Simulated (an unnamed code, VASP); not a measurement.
# H30C17O6 (amorphous polyethylene with carbon dioxide at 480 K): VASP beside the unnamed code, part 2 of 2

One calculation is typed for both programs; each brings its own data sets. How far apart do they land? The structure shown is the end of the unnamed-code relaxation below.

VASP 6.6.1 and the unnamed code.

So far. Step 3 (VASP: single point, PBE with D3(BJ), pair 1): The run ends at a pressure of 0.25 GPa, with forces up to 0.66 eV/Å.

## (6) VASP: single point, PBE with D3(BJ), pair 2

Level of this step: PBE with D3(BJ); plane waves and PAW (C, H, O) (VASP).

The same cell, functional and mesh now go to VASP, with its own data sets.

Contents of INCAR:

```
SYSTEM = H30C17O6
PREC = Accurate
ENCUT = 600
EDIFF = 1E-06
NELM = 120
ISMEAR = 0
SIGMA = 0.01
LREAL = Auto
ALGO = Normal
GGA = PE
IVDW = 12
NBANDS = 208
LORBIT = 11
LWAVE = .FALSE.
LCHARG = .FALSE.
ISIF = 2
LASPH = .TRUE.
GGA_COMPAT = .FALSE.
EFERMI = MIDGAP
NCORE = 2
```

Contents of POSCAR:

```
H30C17O6
1.0
    9.8543800000     -0.7292800000      0.4249000000
   -0.7219900000     10.5232300000      0.3621700000
    0.4206500000      0.3621700000     10.5483900000
C H O
34 60 12
Direct
    0.5851000000      0.8691100000      0.8506000000
    0.6848200000      0.9419200000      0.9327900000
    0.8227800000      0.9967900000      0.8597100000
    0.9330800000      0.0479000000      0.9447600000
    0.9004700000      0.1608800000      0.0193600000
    0.0072100000      0.2042800000      0.1109100000
    0.0198300000      0.1016400000      0.2165700000
    0.1058800000      0.1503200000      0.3219100000
    0.1251500000      0.0419800000      0.4198600000
    0.1577600000      0.0859100000      0.5505600000
    0.2979700000      0.1678100000      0.5515100000
    0.3121600000      0.2382700000      0.6728600000
    0.4580100000      0.3031300000      0.6864900000
    0.5534700000      0.2100100000      0.7289400000
    0.1823400000      0.7175800000      0.1910800000
    0.1796900000      0.6221800000      0.3068500000
    0.1504000000      0.6801500000      0.4332100000
    0.1597200000      0.5904400000      0.5507300000
    0.1149600000      0.6459800000      0.6749200000
    0.1298400000      0.5623000000      0.7956400000
    0.2775300000      0.5641100000      0.8288600000
    0.2908400000      0.4742500000      0.9453500000
    0.4303000000      0.5001700000      0.9984200000
    0.4408400000      0.4216500000      0.1232400000
    0.5782600000      0.4526200000      0.1803900000
    0.6164400000      0.5939400000      0.2046800000
    0.7541500000      0.6242500000      0.2603900000
    0.7931000000      0.7674600000      0.2743200000
    0.2766500000      0.9698900000      0.9603600000
    0.6300200000      0.6075300000      0.5860100000
[... 70 atom lines left out ...]
    0.4744100000      0.9222800000      0.3203600000
    0.5682900000      0.1296800000      0.2367600000
    0.8122200000      0.6558200000      0.9102200000
    0.7882800000      0.4365100000      0.8797300000
    0.9019200000      0.2978800000      0.6050300000
    0.7738200000      0.3293900000      0.4316900000
```

Contents of KPOINTS:

```
Automatic mesh
0
Gamma
1 1 1
0 0 0
```

PAW data sets: C, H and O (PBE family, release 64).

Started as:

```
$ mpirun -np 8 vasp_gam
```

Numbers of over 12 decimals in the logs are rounded to 6 here.

What it wrote:

```text
[... set-up lines as in an earlier step ...]
 entering main loop
       N       E                     dE             d eps       ncg     rms          rms(c)
DAV:   1     0.199147409472E+04    0.19915E+04   -0.14906E+05   424   0.133E+03
DAV:   2    -0.429628472363E+03   -0.24211E+04   -0.22917E+04   528   0.289E+02
DAV:   3    -0.669248835572E+03   -0.23962E+03   -0.23769E+03   528   0.924E+01
DAV:   4    -0.674887066456E+03   -0.56382E+01   -0.56185E+01   536   0.158E+01
[...]
DAV:  17    -0.615163920315E+03    0.24294E-05   -0.21232E-05   496   0.129E-02    0.496E-03
DAV:  18    -0.615163919142E+03    0.11730E-05   -0.44868E-06   488   0.673E-03    0.200E-03
DAV:  19    -0.615163919082E+03    0.59828E-07   -0.12514E-06   384   0.350E-03
   1 F= -.62040906E+03 E0= -.62040906E+03  d E =0.000000E+00
```

Hardware: 8 MPI ranks of AMD EPYC 9R45 (Zen 5), shared host.

OUTCAR, selected parts (step 6):

```text
  FREE ENERGIE OF THE ION-ELECTRON SYSTEM (eV)
  ---------------------------------------------------
  free  energy   TOTEN  =      -620.4090610832 eV

  energy  without entropy=     -620.4090610832  energy(sigma->0) =     -620.40906108
```

The run ends at a pressure of 0.29 GPa, with forces up to 0.61 eV/Å.

## (7) Side by side

The two programs side by side:

```csv
quantity,unnamed code,VASP,difference
pressure (GPa),0.00,0.29,-0.29
gap on the k mesh (eV),5.688,5.650,+0.038
```

Forces on 8 of the 106 atoms, those with the largest forces and the largest differences (eV/Å; atoms numbered as in POSCAR):

```csv
atom,"unnamed code x, y, z","VASP x, y, z"
O95,"0.005, 0.008, 0.010","-0.249, -0.354, -0.406"
O98,"0.034, -0.022, 0.016","-0.439, 0.291, -0.211"
O99,"0.008, -0.012, 0.011","-0.248, 0.491, -0.205"
O100,"-0.007, 0.020, 0.004","0.247, -0.487, 0.216"
O101,"0.001, 0.005, -0.003","-0.188, -0.531, 0.194"
O102,"-0.006, -0.007, 0.003","0.190, 0.539, -0.199"
O103,"0.004, -0.002, -0.002","0.026, 0.598, 0.106"
O104,"0.002, 0.001, 0.001","-0.022, -0.598, -0.104"
```

The forces differ by 118 meV/Å r.m.s., where the r.m.s. force is 0.008 eV/Å in the unnamed code and 0.114 eV/Å in VASP: the atoms lie near their places of rest in the unnamed code, so a percentage would say little (all taken over all components). A gap on the mesh is an upper bound, since the band edges may lie between its points.

## (8) the unnamed code: relaxation, PBE with D3(BJ)

This run makes the geometry at which the two programs are then compared. The cell compared in this pair holds 1095.77 Å³, against 1084.92 Å³ for the pair before.

The structure compared here is the end of the unnamed-code relaxation.

Contents of input.yaml:

```yaml
crystal:
  lattice:
    - [9.94663, -0.62974, 0.4249]
    - [-0.62405, 10.51594, 0.36217]
    - [0.42852, 0.36642, 10.54839]
  atoms:
    - { symbol: C, position: [0.58736, 0.87029, 0.85051] }
    - { symbol: C, position: [0.68645, 0.94271, 0.93265] }
    - { symbol: C, position: [0.82345, 0.9967, 0.85976] }
    - { symbol: C, position: [0.93308, 0.04701, 0.94477] }
    - { symbol: C, position: [0.90162, 0.16029, 0.01925] }
    - { symbol: C, position: [0.00782, 0.20365, 0.11034] }
    - { symbol: C, position: [0.02054, 0.10132, 0.21623] }
    - { symbol: C, position: [0.10562, 0.15051, 0.3215] }
    - { symbol: C, position: [0.12504, 0.04257, 0.41975] }
    - { symbol: C, position: [0.15803, 0.08699, 0.5501] }
    - { symbol: C, position: [0.2974, 0.16812, 0.55061] }
    - { symbol: C, position: [0.31232, 0.23856, 0.67184] }
    - { symbol: C, position: [0.45709, 0.30283, 0.68524] }
    - { symbol: C, position: [0.55127, 0.20937, 0.7277] }
    - { symbol: H, position: [0.56288, 0.93278, 0.77086] }
    - { symbol: H, position: [0.4913, 0.83013, 0.90592] }
    - { symbol: H, position: [0.63006, 0.78952, 0.81069] }
    - { symbol: H, position: [0.70396, 0.87716, 0.01319] }
    - { symbol: H, position: [0.64001, 0.02073, 0.97451] }
    - { symbol: H, position: [0.86021, 0.92025, 0.80666] }
    - { symbol: H, position: [0.80937, 0.07392, 0.78859] }
    - { symbol: H, position: [0.02966, 0.07556, 0.88502] }
    - { symbol: H, position: [0.94925, 0.9665, 0.01091] }
    - { symbol: H, position: [0.80236, 0.13559, 0.07506] }
    - { symbol: H, position: [0.89154, 0.24118, 0.95125] }
    - { symbol: H, position: [0.98068, 0.28976, 0.15401] }
    - { symbol: H, position: [0.10767, 0.23372, 0.05662] }
    - { symbol: H, position: [0.06402, 0.02078, 0.17605] }
    - { symbol: H, position: [0.91802, 0.06028, 0.25925] }
    - { symbol: H, position: [0.20458, 0.20111, 0.27904] }
[... 70 atom lines left out ...]
    - { symbol: O, position: [0.81436, 0.65494, 0.90934] }
    - { symbol: C, position: [0.80238, 0.54525, 0.89392] }
    - { symbol: O, position: [0.79014, 0.43557, 0.87905] }
    - { symbol: O, position: [0.90056, 0.29729, 0.60513] }
    - { symbol: C, position: [0.83607, 0.31326, 0.51926] }
    - { symbol: O, position: [0.77231, 0.32949, 0.43304] }
kpoints:
  mp_grid: { grid: [1, 1, 1] }
hamiltonian:
  xc: pbe
  dispersion: d3bj
scf:
  occupations: { method: fixed }
output:
  forces: true
  eigenvalues: true
  stress: true
relax:
  f_tol: 0.05
  max_steps: 70
```

Started as:

```
$ dft run input.yaml --threads 4 --pin off --max-ram 8192MiB --backend cpu --events-out ev --progress --plain --runs-dir out
```

What it wrote:

```text
[...]
Crystal: 106 atoms, lattice volume = 1095.767 Å³
Basis set: ecut = 420 eV, 21439 PW (Γ), exchange–correlation on 144×144×144 points (8 copies of the dense FFT grid, shifted against one another)
Bands: 240, of which v1, the nominal top of the filled ones, is band 134 counted from 1 (133 counted from 0)
Symmetry: 1 space group operations
[...]
k-points: 1
[...]
- { symbol: C, position: [0.778651, 0.933167, 0.540264] }
    - { symbol: O, position: [0.820367, 0.841133, 0.580661] }
    - { symbol: O, position: [0.472759, 0.922878, 0.319831] }
    - { symbol: C, position: [0.519953, 0.025808, 0.278250] }
    - { symbol: O, position: [0.567279, 0.128461, 0.236798] }
    - { symbol: O, position: [0.815288, 0.653434, 0.909997] }
    - { symbol: C, position: [0.803552, 0.544111, 0.893374] }
    - { symbol: O, position: [0.791533, 0.434812, 0.877301] }
    - { symbol: O, position: [0.900484, 0.299706, 0.606406] }
    - { symbol: C, position: [0.836024, 0.314402, 0.520013] }
    - { symbol: O, position: [0.772284, 0.329348, 0.433262] }
```

Run time: 32 s. Hardware: 4 threads of Arm Neoverse V1, shared host; peak memory 1.1 GiB.

## (9) VASP: single point, PBE with D3(BJ), pair 3

The same cell, functional and mesh now go to VASP, with its own data sets.

INCAR is that of step 6.

Contents of POSCAR:

```
H30C17O6
1.0
    9.9466300000     -0.6297400000      0.4249000000
   -0.6240500000     10.5159400000      0.3621700000
    0.4285200000      0.3664200000     10.5483900000
C H O
34 60 12
Direct
    0.5885900000      0.8707900000      0.8509700000
    0.6866700000      0.9427000000      0.9331300000
    0.8230000000      0.9961300000      0.8603700000
    0.9320800000      0.0457200000      0.9454300000
    0.8992700000      0.1592400000      0.0199200000
    0.0054300000      0.2027000000      0.1103400000
    0.0200600000      0.1009300000      0.2165500000
    0.1051700000      0.1503400000      0.3211100000
    0.1260900000      0.0429400000      0.4199500000
    0.1596600000      0.0879800000      0.5497200000
    0.2981500000      0.1683200000      0.5493300000
    0.3125900000      0.2393800000      0.6700900000
    0.4565000000      0.3034500000      0.6828200000
    0.5525000000      0.2101800000      0.7255600000
    0.1812700000      0.7186000000      0.1930600000
    0.1795300000      0.6227500000      0.3084500000
    0.1493800000      0.6803600000      0.4350400000
    0.1590800000      0.5902300000      0.5524500000
    0.1140300000      0.6459900000      0.6767400000
    0.1303700000      0.5626500000      0.7975200000
    0.2769100000      0.5646000000      0.8304500000
    0.2923500000      0.4748500000      0.9466300000
    0.4307300000      0.5005200000      0.9985900000
    0.4431300000      0.4224300000      0.1233400000
    0.5794400000      0.4525700000      0.1795300000
    0.6162700000      0.5935000000      0.2039100000
    0.7525300000      0.6222100000      0.2595600000
    0.7905400000      0.7648600000      0.2740700000
    0.2792000000      0.9718800000      0.9612900000
    0.6270000000      0.6097000000      0.5854800000
[... 70 atom lines left out ...]
    0.4727600000      0.9228800000      0.3198300000
    0.5672800000      0.1284600000      0.2368000000
    0.8152900000      0.6534300000      0.9100000000
    0.7915300000      0.4348100000      0.8773000000
    0.9004800000      0.2997100000      0.6064100000
    0.7722800000      0.3293500000      0.4332600000
```

KPOINTS is that of step 6.

Started as:

```
$ mpirun -np 8 vasp_gam
```

What it wrote:

```text
[... set-up lines as in an earlier step ...]
 entering main loop
       N       E                     dE             d eps       ncg     rms          rms(c)
DAV:   1     0.197736342324E+04    0.19774E+04   -0.14863E+05   424   0.132E+03
DAV:   2    -0.439232198616E+03   -0.24166E+04   -0.23059E+04   536   0.289E+02
DAV:   3    -0.669892616037E+03   -0.23066E+03   -0.22887E+03   528   0.908E+01
DAV:   4    -0.675098177461E+03   -0.52056E+01   -0.51851E+01   544   0.153E+01
[...]
DAV:  17    -0.615217586781E+03    0.19708E-05   -0.28317E-05   504   0.143E-02    0.524E-03
DAV:  18    -0.615217585565E+03    0.12167E-05   -0.52849E-06   496   0.652E-03    0.215E-03
DAV:  19    -0.615217585512E+03    0.53133E-07   -0.11681E-06   384   0.332E-03
   1 F= -.62040572E+03 E0= -.62040572E+03  d E =0.000000E+00
```

OUTCAR, selected parts (step 9):

```text
  FREE ENERGIE OF THE ION-ELECTRON SYSTEM (eV)
  ---------------------------------------------------
  free  energy   TOTEN  =      -620.4057219603 eV

  energy  without entropy=     -620.4057219603  energy(sigma->0) =     -620.40572196
```

The run ends at a pressure of 0.27 GPa, with forces up to 0.64 eV/Å.

## (10) Comparison

Both answers:

```csv
quantity,unnamed code,VASP,difference
pressure (GPa),-0.01,0.27,-0.28
gap on the k mesh (eV),5.674,5.636,+0.038
```

Forces on 7 of the 106 atoms, those with the largest forces and the largest differences (eV/Å; atoms numbered as in POSCAR):

```csv
atom,"unnamed code x, y, z","VASP x, y, z"
O95,"-0.009, -0.016, -0.018","-0.267, -0.383, -0.443"
O96,"0.010, 0.015, 0.017","0.263, 0.369, 0.424"
O101,"-0.010, -0.024, 0.008","-0.211, -0.562, 0.204"
O102,"0.011, 0.029, -0.009","0.215, 0.571, -0.208"
O103,"-0.009, 0.005, 0.003","0.021, 0.598, 0.116"
O104,"-0.006, -0.002, -0.005","-0.035, -0.600, -0.117"
O106,"0.007, -0.009, 0.008","-0.349, 0.078, -0.479"
```

The forces differ by 118 meV/Å r.m.s., where the r.m.s. force is 0.009 eV/Å in the unnamed code and 0.117 eV/Å in VASP: the atoms lie near their places of rest in the unnamed code, so a percentage would say little (all taken over all components). A gap on the mesh is an upper bound, since the band edges may lie between its points.

## (11) Summary of results

```json
{
  "r.m.s. force difference (single point, PBE with D3(BJ), pair 1)": "119 meV/Å",
  "r.m.s. force difference (single point, PBE with D3(BJ), pair 2)": "118 meV/Å",
  "r.m.s. force difference (single point, PBE with D3(BJ), pair 3)": "118 meV/Å"
}
```

The r.m.s. force difference is 119 meV/Å (single point, PBE with D3(BJ), pair 1), beyond the 12 meV/Å picked in this series as the mark of a large difference. What causes the difference of the single point, PBE with D3(BJ), pair 1 pair stays open here. What causes the difference of the single point, PBE with D3(BJ), pair 2 pair stays open here. What causes the difference of the single point, PBE with D3(BJ), pair 3 pair stays open here. 11 further pairs of this series are not shown here. Such differences can come from data sets, numerical settings and the points named under the comparisons, not from the functional's error against experiment.

[Lines on the potential files, build, host, timing and source positions are cut from VASP's logs without a mark.]

[Logs are printed without paths, hosts, clocks, repeated set-up lines and the standing remarks that a program may print on its own settings, such as how far it seeks lower states.]

[Hosts, paths, dates, database ids (printed as entryN), source tags and the programs' standing remarks are cut or masked in the printed files.]

[VASP runs that did not converge can be left out without a line of their own.]
